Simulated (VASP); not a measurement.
Data:

```xyz
1
Lattice="0.0000 1.7563 1.7563 1.7563 0.0000 1.7563 1.7563 1.7563 0.0000" Properties=species:S:1:pos:R:3 pbc="T T T"
Ni     0.0000     0.0000     0.0000
```
Starting moments (μB, in the order of the record's atoms Ni): 0.6.

The numbers are results of PBE GGA, VASP's PBE PAW potentials (set 64) (plane waves; VASP 6.6.1), not measurements. Settings: 480 eV cut-off, 16×16×16 Γ-centred mesh, first-order Methfessel-Paxton smearing of 0.10 eV, potentials Ni.

Stress in GPa, positive for a compressed cell; the cube axes lie along x, y and z, and the ions stay on their sites.

```tsv
strain	σxx	σyy	σzz
none	0.55	0.55	0.55
εxx = -1.5 %, εyy = -1.5 %, εzz = -1.5 %	10.70	10.70	10.70
εxx = -2.0 %, εyy = -2.0 %, εzz = -2.0 %	14.64	14.64	14.64
εzz = -1.5 %	3.11	3.11	4.89
εyy = +1.0 %, εzz = +1.0 %	-2.52	-3.60	-3.60
```

Question: Fit C11 and C12 to these rows, and predict the stress for εxx = -4.0 %, εyy = -4.0 %, εzz = -4.0 %.

Answer: Least squares on Δσ_i = −C11 ε_i − C12 (ε_j + ε_k) over all components shown gives C11 = 305 GPa and C12 = 190 GPa, and so σxx, σyy, σzz = 27.91, 27.91, 27.91 GPa. The run gave 33.64, 33.64, 33.64 GPa; the difference holds the non-linear terms and numerical noise.

Left out are shears, moved atoms, failed runs and, from the fit, strains over 2.5 %.

The compound is Ni in the fcc structure. The spin order is the one that the start imposed; others were not tried in this run.
